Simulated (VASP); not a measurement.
# Li(111): what the settings do to the work function, part 2 of 5

How far does the level below the vacuum of Li(111) depend on the numerical settings, and how far on the functional?

VASP 6.6.1, plane waves and PAW; the level of theory is named at each step.

So far, highest filled level below the vacuum (eV): step 2 (the base run) 2.78.

## Step 3: Another mesh, mesh points along a 3, k-mesh 3×3×1

Level of this step: PBEsol; plane waves and PAW (Li) (VASP).

The mesh decides how well the Fermi level or the band edge is found.

INCAR

```
SYSTEM = Li
PREC = Normal
ENCUT = 350
EDIFF = 1E-06
NELM = 120
ISMEAR = 1
SIGMA = 0.1
LREAL = .FALSE.
ALGO = Normal
GGA = PS
NBANDS = 16
LORBIT = 11
LWAVE = .FALSE.
LCHARG = .FALSE.
NCORE = 4
IDIPOL = 3
LDIPOL = .TRUE.
DIPOL = 0.5 0.5 0.5
LVHAR = .TRUE.
LVACPOTAV = .TRUE.
```

POSCAR

```
Li
1.0
    4.9356053327      0.0000000000      0.0000000000
    2.4678026663      4.2743596012      0.0000000000
    0.0000000000      0.0000000000     28.0747621974
Li
11
Direct
    0.6666666667      0.6666666667      0.3205726174
    0.0000000000      0.0000000000      0.3564580939
    0.3333333333      0.3333333333      0.3923435704
    0.6666666667      0.6666666667      0.4282290470
    0.0000000000      0.0000000000      0.4641145235
    0.3333333333      0.3333333333      0.5000000000
    0.6666666667      0.6666666667      0.5358854765
    0.0000000000      0.0000000000      0.5717709530
    0.3333333333      0.3333333333      0.6076564296
    0.6666666667      0.6666666667      0.6435419061
    0.0000000000      0.0000000000      0.6794273826
```

KPOINTS

```
Automatic mesh
0
Gamma
3 3 1
0 0 0
```

The projector-augmented-wave data sets are Li (PBE family, release 64).

Command:

```
mpirun -np 4 vasp_std
```

What it wrote:

```text
[banner, memory and clock lines left out]
running    4 mpi-ranks, on    1 nodes
 distrk:  each k-point on    4 cores,    1 groups
 distr:  one band on    4 cores,    1 groups

 POSCAR found type information on POSCAR Li
 POSCAR found :  1 types and      11 ions
 [... a notice as in an earlier step ...]

 LDA part: xc-table for (Slater+PW92), standard interpolation
 POSCAR, INCAR and KPOINTS ok, starting setup
 FFT: planning ... GRIDC
 FFT: planning ... GRID_SOFT
 FFT: planning ... GRID
 WAVECAR not read
 entering main loop
       N       E                     dE             d eps       ncg     rms          rms(c)
DAV:   1    -0.538920547403E+01   -0.53892E+01   -0.18218E+03    96   0.275E+02
DAV:   2    -0.213738090940E+02   -0.15985E+02   -0.14666E+02   136   0.429E+01
DAV:   3    -0.222940944156E+02   -0.92029E+00   -0.91161E+00   128   0.111E+01
DAV:   4    -0.223415487554E+02   -0.47454E-01   -0.47449E-01   168   0.277E+00
DAV:   5    -0.223423669541E+02   -0.81820E-03   -0.81819E-03   152   0.343E-01    0.235E+00
DAV:   6    -0.203586902387E+02    0.19837E+01   -0.53913E+00   104   0.413E+00    0.145E+00
DAV:   7    -0.201195025198E+02    0.23919E+00   -0.16784E+00   112   0.217E+00    0.598E-01
DAV:   8    -0.200207771785E+02    0.98725E-01   -0.24701E-01   112   0.116E+00    0.375E-01
DAV:   9    -0.199994042239E+02    0.21373E-01   -0.42697E-02   144   0.557E-01    0.187E-01
DAV:  10    -0.199871170662E+02    0.12287E-01   -0.31688E-02   128   0.382E-01    0.128E-01
DAV:  11    -0.199914591658E+02   -0.43421E-02   -0.10545E-02   136   0.201E-01    0.707E-02
DAV:  12    -0.199938373163E+02   -0.23782E-02   -0.73328E-03   120   0.172E-01    0.311E-02
DAV:  13    -0.199950786019E+02   -0.12413E-02   -0.47513E-04   128   0.673E-02    0.196E-02
DAV:  14    -0.199968498651E+02   -0.17713E-02   -0.64037E-04    96   0.637E-02    0.953E-03
DAV:  15    -0.199971177050E+02   -0.26784E-03   -0.68498E-05   128   0.315E-02    0.552E-03
DAV:  16    -0.199973744037E+02   -0.25670E-03   -0.65327E-05   112   0.220E-02    0.275E-03
DAV:  17    -0.199973985556E+02   -0.24152E-04   -0.69036E-06   104   0.782E-03    0.194E-03
DAV:  18    -0.199974060996E+02   -0.75440E-05   -0.11649E-05   120   0.597E-03    0.749E-04
DAV:  19    -0.199974219204E+02   -0.15821E-04   -0.58809E-07   120   0.192E-03    0.446E-04
DAV:  20    -0.199974421023E+02   -0.20182E-04   -0.17518E-06   112   0.215E-03    0.253E-04
DAV:  21    -0.199974471598E+02   -0.50575E-05   -0.47850E-07   104   0.105E-03    0.220E-04
DAV:  22    -0.199974479796E+02   -0.81978E-06   -0.61020E-08   112   0.483E-04
 [... a notice as in an earlier step ...]

   1 F= -.19997448E+02 E0= -.19989903E+02  d E =-.226355E-01
```

The job ended after 4.8 s (4 MPI ranks of Intel Xeon 6975P-C (Granite Rapids), shared host; peak memory 0.54 GiB).

From OUTCAR (step 3):

```text
 Found      3 irreducible k-points:

   k-points           NKPTS =      3   k-points in BZ     NKDIM =      3   number of bands    NBANDS=     16

   NELECT =      11.0000    total number of electrons

 E-fermi :  -1.6223

 k-point     1 :       0.0000    0.0000    0.0000
  band No.  band energies     occupation
      1      -4.8951      2.00000
      2      -4.4012      2.00000
      3      -3.6225      2.00000
      4      -2.5767      2.00000
      5      -1.5657      0.19233
      6      -0.4674     -0.00000
      7       0.6657      0.00000
      8       0.8668      0.00000
      9       0.8668      0.00000
    ...

 k-point     2 :       0.3333    0.0000    0.0000
  band No.  band energies     occupation
    ...
      2      -3.7032      2.00000
      3      -2.9199      2.00000
      4      -2.1281      2.00000
      5      -1.8769      2.00187
      6      -1.6205      0.96984
      7      -1.0672     -0.00000
      8      -0.8688     -0.00000
      9      -0.6447     -0.00000
     10      -0.2620     -0.00000
     11       0.1774     -0.00000
    ...

  Total       -1.0556707     -1.0556707     -1.4959601      0.0000000      0.0000000      0.0000000
  in kB       -2.8556928     -2.8556928     -4.0467189      0.0000000      0.0000000      0.0000000
  external PRESSURE =      -3.2527015 kB  Pullay stress =       0.0000000 kB

 POSITION                                       TOTAL-FORCE (eV/Angst)
 -----------------------------------------------------------------------------------
      4.93561      2.84957      9.00000        -0.000000     -0.000000     -0.001603
      0.00000      0.00000     10.00748         0.000000     -0.000000      0.277512
      2.46780      1.42479     11.01495         0.000000      0.000000     -0.021117
      4.93561      2.84957     12.02243         0.000000      0.000000     -0.114960
      0.00000      0.00000     13.02990        -0.000000     -0.000000     -0.067910
      2.46780      1.42479     14.03738         0.000000     -0.000000     -0.000000
      4.93561      2.84957     15.04486         0.000000      0.000000      0.067910
      0.00000      0.00000     16.05233         0.000000     -0.000000      0.114960
      2.46780      1.42479     17.05981         0.000000     -0.000000      0.021117
      4.93561      2.84957     18.06729        -0.000000      0.000000     -0.277512
      0.00000      0.00000     19.07476         0.000000      0.000000      0.001603
 -----------------------------------------------------------------------------------
    total drift:                                0.000000      0.000000      0.000000

  FREE ENERGIE OF THE ION-ELECTRON SYSTEM (eV)
  ---------------------------------------------------
  free  energy   TOTEN  =       -19.9974479796 eV

  energy  without entropy=      -19.9748124437  energy(sigma->0) =      -19.98990280

 vacuum level on the upper side and lower side of the slab         1.364         1.364

 total charge
# of ion       s       p       d       tot
------------------------------------------
    1        0.104   0.050   0.000   0.155
    2        0.111   0.081   0.000   0.192
    3        0.106   0.093   0.000   0.199
    4        0.114   0.094   0.000   0.208
    5        0.113   0.090   0.000   0.203
    6        0.106   0.096   0.000   0.202
    7        0.113   0.090   0.000   0.203
    8        0.114   0.094   0.000   0.208
    9        0.106   0.093   0.000   0.199
   10        0.111   0.081   0.000   0.192
   11        0.104   0.050   0.000   0.155
--------------------------------------------------
tot          1.204   0.913   0.000   2.117

[... 8 parts as in an earlier step ...]

[... 3 further parts left out ...]
```

This step gave:

```
free energy (TOTEN)                        : -20.00 eV
energy at zero smearing                    : -19.99 eV
Fermi energy                               : -1.622 eV
vacuum levels                              : 1.364, 1.364 eV
work functions of the upper and lower face : 2.986, 2.986 eV
highest filled level below the vacuum      : 2.986 eV
```

Force by atom:

```csv
atom,x (eV/Å),y (eV/Å),z (eV/Å),size
Li1,0.000,0.000,-0.002,0.002
Li2,0.000,0.000,0.278,0.278
Li3,0.000,0.000,-0.021,0.021
Li4,0.000,0.000,-0.115,0.115
Li5,0.000,0.000,-0.068,0.068
Li6,0.000,0.000,0.000,0.000
Li7,0.000,0.000,0.068,0.068
Li8,0.000,0.000,0.115,0.115
Li9,0.000,0.000,0.021,0.021
Li10,0.000,0.000,-0.278,0.278
Li11,0.000,0.000,0.002,0.002
```

Against the base run its depth below the vacuum changes by +0.21 eV and the energy by +2.6 meV an atom.

## Step 4: Another mesh, mesh points along a 3, k-mesh 3×3×1 (run 2)

INCAR is that of step 3.

POSCAR is that of step 3.

KPOINTS is that of step 3.

Command:

```
mpirun -np 4 vasp_std
```

What it wrote:

```text
[... set-up lines as in an earlier step ...]
 entering main loop
       N       E                     dE             d eps       ncg     rms          rms(c)
[... 22 cycles as in an earlier step ...]
 [... a notice as in an earlier step ...]

   1 F= -.19997448E+02 E0= -.19989903E+02  d E =-.226355E-01
```

Run time: 4.2 s. Hardware: 4 MPI ranks; peak memory 0.54 GiB; 14 s of CPU time.

From OUTCAR (step 4):

```text
[... 6 parts as in an earlier step ...]

[... 1 further part left out ...]
[key lines of the parts left out:]
E-fermi :  -1.6223
```

Against the base run its depth below the vacuum changes by +0.21 eV and the energy by +2.6 meV an atom.

## Step 5: Another mesh, mesh points along a 9, k-mesh 9×9×1

INCAR, as its differences from that of step 4:

```diff
@@ -14,3 +14,3 @@
 LCHARG = .FALSE.
-NCORE = 4
+KPAR = 4
 IDIPOL = 3
```

POSCAR is that of step 4.

KPOINTS

```
Automatic mesh
0
Gamma
9 9 1
0 0 0
```

Command:

```
mpirun -np 4 vasp_std
```

What it wrote:

```text
[banner, memory and clock lines left out]
running    4 mpi-ranks, on    1 nodes
[...]
[... a notice as in an earlier step ...]

 LDA part: xc-table for (Slater+PW92), standard interpolation
 POSCAR, INCAR and KPOINTS ok, starting setup
[...]
entering main loop
       N       E                     dE             d eps       ncg     rms          rms(c)
DAV:   1    -0.380592437034E+01   -0.38059E+01   -0.18243E+03   384   0.276E+02
DAV:   2    -0.211465555162E+02   -0.17341E+02   -0.15754E+02   576   0.459E+01
DAV:   3    -0.221759058434E+02   -0.10294E+01   -0.10127E+01   512   0.113E+01
DAV:   4    -0.222263827117E+02   -0.50477E-01   -0.50459E-01   616   0.285E+00
[...]
DAV:  21    -0.200170107275E+02   -0.38073E-05   -0.23241E-07   440   0.113E-03    0.112E-04
DAV:  22    -0.200170126251E+02   -0.18976E-05   -0.15678E-07   392   0.738E-04    0.407E-05
DAV:  23    -0.200170127193E+02   -0.94142E-07   -0.60411E-09   424   0.268E-04
 [... a notice as in an earlier step ...]

   1 F= -.20017013E+02 E0= -.20017406E+02  d E =0.117895E-02
```

Elapsed: 12 s, on 4 MPI ranks; peak memory 1.1 GiB; 48 s of CPU time.

OUTCAR, selected parts (step 5):

```text
  Total       -1.3790899     -1.3790899     -0.9280725      0.0000000     -0.0000000      0.0000000
  in kB       -3.7305734     -3.7305734     -2.5105271      0.0000000     -0.0000000      0.0000000
  external PRESSURE =      -3.3238913 kB  Pullay stress =       0.0000000 kB

 POSITION                                       TOTAL-FORCE (eV/Angst)
 -----------------------------------------------------------------------------------
      4.93561      2.84957      9.00000        -0.000000     -0.000000      0.020939
      0.00000      0.00000     10.00748        -0.000000      0.000000      0.196539
      2.46780      1.42479     11.01495        -0.000000     -0.000000     -0.086073
      4.93561      2.84957     12.02243        -0.000000     -0.000000     -0.092382
      0.00000      0.00000     13.02990         0.000000      0.000000      0.011082
      2.46780      1.42479     14.03738        -0.000000     -0.000000     -0.000000
      4.93561      2.84957     15.04486        -0.000000     -0.000000     -0.011082
      0.00000      0.00000     16.05233        -0.000000     -0.000000      0.092382
      2.46780      1.42479     17.05981        -0.000000     -0.000000      0.086073
      4.93561      2.84957     18.06729         0.000000      0.000000     -0.196539
      0.00000      0.00000     19.07476         0.000000      0.000000     -0.020939
 -----------------------------------------------------------------------------------
    total drift:                                0.000000      0.000000      0.000000

  FREE ENERGIE OF THE ION-ELECTRON SYSTEM (eV)
  ---------------------------------------------------
  free  energy   TOTEN  =       -20.0170127193 eV

  energy  without entropy=      -20.0181916725  energy(sigma->0) =      -20.01740570

[... 1 part as in an earlier step ...]

[... 2 further parts left out ...]
[key lines of the parts left out:]
E-fermi :  -1.5255
```

Against the base run its depth below the vacuum changes by +0.08 eV and the energy by +0.1 meV an atom.

## Step 6: Side by side

Times are for 4 MPI ranks of Intel Xeon 6975P-C (Granite Rapids), shared host. The series side by side:

```csv
no.,mesh points along a,highest filled level below the vacuum (eV),energy at zero smearing (eV),time,memory (GiB)
1,3,2.986,-19.99,4.8 s,0.54
2,3,2.986,-19.99,4.2 s,0.54
3,9,2.862,-20.02,12 s,1.1
```

## Step 7: Another vacuum, vacuum width 5

Too little vacuum lets the faces of neighbouring images overlap, and too much only costs plane waves.

INCAR is that of step 5.

POSCAR

```
Li
1.0
    4.9356053327      0.0000000000      0.0000000000
    2.4678026663      4.2743596012      0.0000000000
    0.0000000000      0.0000000000     15.0747621974
Li
11
Direct
    0.6666666667      0.6666666667      0.1658400953
    0.0000000000      0.0000000000      0.2326720763
    0.3333333333      0.3333333333      0.2995040572
    0.6666666667      0.6666666667      0.3663360381
    0.0000000000      0.0000000000      0.4331680191
    0.3333333333      0.3333333333      0.5000000000
    0.6666666667      0.6666666667      0.5668319809
    0.0000000000      0.0000000000      0.6336639619
    0.3333333333      0.3333333333      0.7004959428
    0.6666666667      0.6666666667      0.7673279237
    0.0000000000      0.0000000000      0.8341599047
```

KPOINTS

```
Automatic mesh
0
Gamma
6 6 1
0 0 0
```

Command:

```
mpirun -np 4 vasp_std
```

What it wrote:

```text
[... set-up lines as in an earlier step ...]
 entering main loop
       N       E                     dE             d eps       ncg     rms          rms(c)
DAV:   1    -0.101603482082E+02   -0.10160E+02   -0.19683E+03   224   0.302E+02
DAV:   2    -0.216082126350E+02   -0.11448E+02   -0.10314E+02   280   0.393E+01
DAV:   3    -0.221744198860E+02   -0.56621E+00   -0.55883E+00   304   0.838E+00
DAV:   4    -0.221856580721E+02   -0.11238E-01   -0.11235E-01   296   0.140E+00
DAV:   5    -0.221860113427E+02   -0.35327E-03   -0.35326E-03   312   0.239E-01    0.224E+00
DAV:   6    -0.203942397924E+02    0.17918E+01   -0.54034E+00   232   0.435E+00    0.127E+00
DAV:   7    -0.201699331314E+02    0.22431E+00   -0.80165E-01   272   0.210E+00    0.691E-01
DAV:   8    -0.200548472267E+02    0.11509E+00   -0.52232E-01   272   0.153E+00    0.302E-01
DAV:   9    -0.200478371562E+02    0.70101E-02   -0.12688E-01   248   0.859E-01    0.148E-01
DAV:  10    -0.200434463322E+02    0.43908E-02   -0.10850E-02   256   0.295E-01    0.566E-02
DAV:  11    -0.200436359027E+02   -0.18957E-03   -0.21285E-03   312   0.136E-01    0.191E-02
DAV:  12    -0.200436681171E+02   -0.32214E-04   -0.20523E-04   288   0.442E-02    0.915E-03
DAV:  13    -0.200436889768E+02   -0.20860E-04   -0.55778E-05   288   0.196E-02    0.397E-03
DAV:  14    -0.200436848106E+02    0.41662E-05   -0.92349E-06   272   0.802E-03    0.116E-03
DAV:  15    -0.200436848773E+02   -0.66652E-07   -0.20778E-06   304   0.413E-03
 -----------------------------------------------------------------------------
|                                                                             |
|           W    W    AA    RRRRR   N    N  II  N    N   GGGG   !!!           |
|           W    W   A  A   R    R  NN   N  II  NN   N  G    G  !!!           |
|           W    W  A    A  R    R  N N  N  II  N N  N  G       !!!           |
|           W WW W  AAAAAA  RRRRR   N  N N  II  N  N N  G  GGG   !            |
|           WW  WW  A    A  R   R   N   NN  II  N   NN  G    G                |
|           W    W  A    A  R    R  N    N  II  N    N   GGGG   !!!           |
|                                                                             |
|     The minimum charge density times volume of the cell along the axis      |
|     of the dipole correction is larger 1E-1, which could mean that your     |
|     workfunction is not accurate as there is no field free region in        |
|     your cell. Please consider either increasing the size of your cell      |
|     along the dipole correction (vacuum dimension) or perhaps               |
|     increasing the precision of your calculation.                           |
|                                                                             |
 -----------------------------------------------------------------------------

 [... a notice as in an earlier step ...]

   1 F= -.20043685E+02 E0= -.20045855E+02  d E =0.651093E-02
 -----------------------------------------------------------------------------
|                                                                             |
|           W    W    AA    RRRRR   N    N  II  N    N   GGGG   !!!           |
|           W    W   A  A   R    R  NN   N  II  NN   N  G    G  !!!           |
|           W    W  A    A  R    R  N N  N  II  N N  N  G       !!!           |
|           W WW W  AAAAAA  RRRRR   N  N N  II  N  N N  G  GGG   !            |
|           WW  WW  A    A  R   R   N   NN  II  N   NN  G    G                |
|           W    W  A    A  R    R  N    N  II  N    N   GGGG   !!!           |
|                                                                             |
|     The minimum charge density times volume of the cell along the axis      |
|     of the dipole correction is larger 1E-1, which could mean that your     |
|     workfunction is not accurate as there is no field free region in        |
|     your cell. Please consider either increasing the size of your cell      |
|     along the dipole correction (vacuum dimension) or perhaps               |
|     increasing the precision of your calculation.                           |
|                                                                             |
 -----------------------------------------------------------------------------

 [... a notice as in an earlier step ...]
```

The job ended after 4.4 s (4 MPI ranks; peak memory 0.71 GiB).

Parts of OUTCAR (step 7):

```text
   ENCUT  =  350.0 eV  25.72 Ry    5.07 a.u.   7.53  7.53 23.00*2*pi/ulx,y,z

   NELECT =      11.0000    total number of electrons

 E-fermi :  -0.4619

 k-point     1 :       0.0000    0.0000    0.0000
  band No.  band energies     occupation
      1      -3.8038      2.00000
      2      -3.2837      2.00000
      3      -2.5383      2.00000
      4      -1.2796      2.00000
      5      -0.7484      2.00039
      6       1.3618     -0.00000
      7       1.7551      0.00000
      8       1.9708      0.00000
      9       1.9708      0.00000
     10       2.0490      0.00000
    ...

  Total       -1.6486535     -1.6486535     -0.8487957      0.0000000     -0.0000000      0.0000000
  in kB       -8.3057341     -8.3057341     -4.2761386      0.0000000     -0.0000000      0.0000000
  external PRESSURE =      -6.9625356 kB  Pullay stress =       0.0000000 kB

 POSITION                                       TOTAL-FORCE (eV/Angst)
 -----------------------------------------------------------------------------------
      4.93561      2.84957      2.50000         0.000000     -0.000000     -0.079377
      0.00000      0.00000      3.50748         0.000000      0.000000      0.199979
      2.46780      1.42479      4.51495         0.000000      0.000000     -0.055511
      4.93561      2.84957      5.52243         0.000000      0.000000     -0.066944
      0.00000      0.00000      6.52990         0.000000      0.000000     -0.027976
      2.46780      1.42479      7.53738         0.000000      0.000000      0.000000
      4.93561      2.84957      8.54486         0.000000      0.000000      0.027976
      0.00000      0.00000      9.55233         0.000000      0.000000      0.066944
      2.46780      1.42479     10.55981        -0.000000      0.000000      0.055511
      4.93561      2.84957     11.56729        -0.000000     -0.000000     -0.199979
      0.00000      0.00000     12.57476        -0.000000     -0.000000      0.079377
 -----------------------------------------------------------------------------------
    total drift:                                0.000000      0.000000      0.000000

  FREE ENERGIE OF THE ION-ELECTRON SYSTEM (eV)
  ---------------------------------------------------
  free  energy   TOTEN  =       -20.0436848773 eV

  energy  without entropy=      -20.0501958116  energy(sigma->0) =      -20.04585519

[... 4 parts as in an earlier step ...]

[... 13 further parts left out ...]
```

Numbers from this step:

```
electronic cycles       : 15
free energy (TOTEN)     : -20.04 eV
energy at zero smearing : -20.05 eV
Fermi energy            : -0.4619 eV
```

Force by atom:

```csv
atom,x (eV/Å),y (eV/Å),z (eV/Å),size
Li1,0.000,0.000,-0.079,0.079
Li2,0.000,0.000,0.200,0.200
Li3,0.000,0.000,-0.056,0.056
Li4,0.000,0.000,-0.067,0.067
Li5,0.000,0.000,-0.028,0.028
Li6,0.000,0.000,0.000,0.000
Li7,0.000,0.000,0.028,0.028
Li8,0.000,0.000,0.067,0.067
Li9,0.000,0.000,0.056,0.056
Li10,0.000,0.000,-0.200,0.200
Li11,0.000,0.000,0.079,0.079
```

The program found no flat vacuum in this gap and printed no vacuum level, so no level below the vacuum can be given.

(Part 2 of 5 ends here.)

[Lines on the potential files, build, host, timing and source positions are cut from VASP's logs without a mark.]

[Logs are printed without paths, hosts, clocks, repeated set-up lines and the standing remarks that a program may print on its own settings, such as how far it seeks lower states.]

[Hosts, paths, dates, database ids (printed as entryN), source tags and the programs' standing remarks are cut or masked in the printed files.]

[Runs that stopped without an error message from VASP are left out.]

[In band tables of VASP the shares of atoms and orbitals are scaled to a sum of 1 inside the atoms' spheres.]
